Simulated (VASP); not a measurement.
Output of a VASP run:

### OSZICAR
```
       N       E                     dE             d eps       ncg     rms          rms(c)
DAV:   1     0.670702583591E+02    0.67070E+02   -0.74589E+03  3430   0.784E+02
DAV:   2    -0.340366303219E+01   -0.70474E+02   -0.68389E+02  3940   0.189E+02
DAV:   3    -0.580284467612E+01   -0.23992E+01   -0.23960E+01  3460   0.325E+01
DAV:   4    -0.581390129919E+01   -0.11057E-01   -0.11056E-01  3868   0.274E+00
DAV:   5    -0.581399789243E+01   -0.96593E-04   -0.96593E-04  3574   0.240E-01    0.278E+00
DAV:   6    -0.556429257529E+01    0.24971E+00   -0.43351E-01  3608   0.357E+00    0.164E+00
DAV:   7    -0.553845308080E+01    0.25839E-01   -0.14662E-01  3280   0.185E+00    0.871E-01
DAV:   8    -0.553947477660E+01   -0.10217E-02   -0.18171E-02  3442   0.974E-01    0.136E-01
DAV:   9    -0.553929038638E+01    0.18439E-03   -0.14613E-03  3762   0.224E-01    0.756E-02
DAV:  10    -0.553943203927E+01   -0.14165E-03   -0.33512E-04  3244   0.103E-01    0.205E-02
DAV:  11    -0.553942956140E+01    0.24779E-05   -0.47458E-05  3346   0.491E-02    0.660E-03
DAV:  12    -0.553943024582E+01   -0.68441E-06   -0.45581E-06  3476   0.129E-02
   1 F= -.55394302E+01 E0= -.55394302E+01  d E =-.127632E-67
```

File OUTCAR:
```
------------------------ aborting loop because EDIFF is reached ----------------------------------------
  FORCE on cell =-STRESS in cart. coord.  units (eV):
  Direction    XX          YY          ZZ          XY          YZ          ZX
  --------------------------------------------------------------------------------------
  Total        0.2562709      0.2595037      0.2555558     -0.0090948     -0.0038922      0.0016077
  in kB        6.4159248      6.4968599      6.3980211     -0.2276952     -0.0974430      0.0402488
  external PRESSURE =       6.4369353 kB  Pullay stress =       0.0000000 kB
  volume of cell :       64.00
      direct lattice vectors                 reciprocal lattice vectors
     3.999910000  0.000000000  0.000000000     0.250005625  0.000000000  0.000000000
     0.000000000  3.999910000  0.000000000     0.000000000  0.250005625  0.000000000
     0.000000000  0.000000000  3.999910000     0.000000000  0.000000000  0.250005625
  FREE ENERGIE OF THE ION-ELECTRON SYSTEM (eV)
  ---------------------------------------------------
  free  energy   TOTEN  =        -5.5394302458 eV

  energy  without entropy=       -5.5394302458  energy(sigma->0) =       -5.53943025
```
(Selected blocks of OUTCAR.)

File POSCAR:
```
TlBr
1
    3.9999100000     0.0000000000     0.0000000000
    0.0000000000     3.9999100000     0.0000000000
    0.0000000000     0.0000000000     3.9999100000
Tl Br
1 1
Direct
  0.0049120000  -0.0111600000   0.0020790000
  0.4950880000   0.5111600000   0.4979210000
```

Q: Reconstruct the remaining input files.

A: One answer among several that fit: the input of the run itself, PBE GGA, plane waves, VASP's PBE PAW potentials (set 64).

### KPOINTS
```
Automatic mesh
0
Gamma
6 6 6
0 0 0
```

INCAR:
```
! general
SYSTEM  = TlBr
PREC    = Accurate
ENCUT   = 300
LREAL   = .False.   ! projection in real space or not
LASPH   = .True.

! electronic loop
EDIFF   = 1E-6   ! SCF stop (eV)
NELM    = 100   ! most electronic steps
ALGO    = Normal   ! blocked Davidson
LMAXMIX = 4   ! l cut-off of mixed one-centre charges

! smearing
ISMEAR  = 0   ! Gaussian
SIGMA   = 0.01   ! width (eV)

! functional
GGA     = PE   ! PBE

! ions
ISIF    = 2

! output
LWAVE   = .False.
LCHARG  = .False.
```

POTCAR, in this order: Tl_d Br (PBE.64 set). Program: vasp_std.

At this cut-off the stress carries a Pulay error, which pulls relaxed volumes low.

The structure comes from a computed database's TlBr entry; how it stands against other phases isn't given here. The cell was not relaxed at this level, atoms are displaced from their ideal sites.
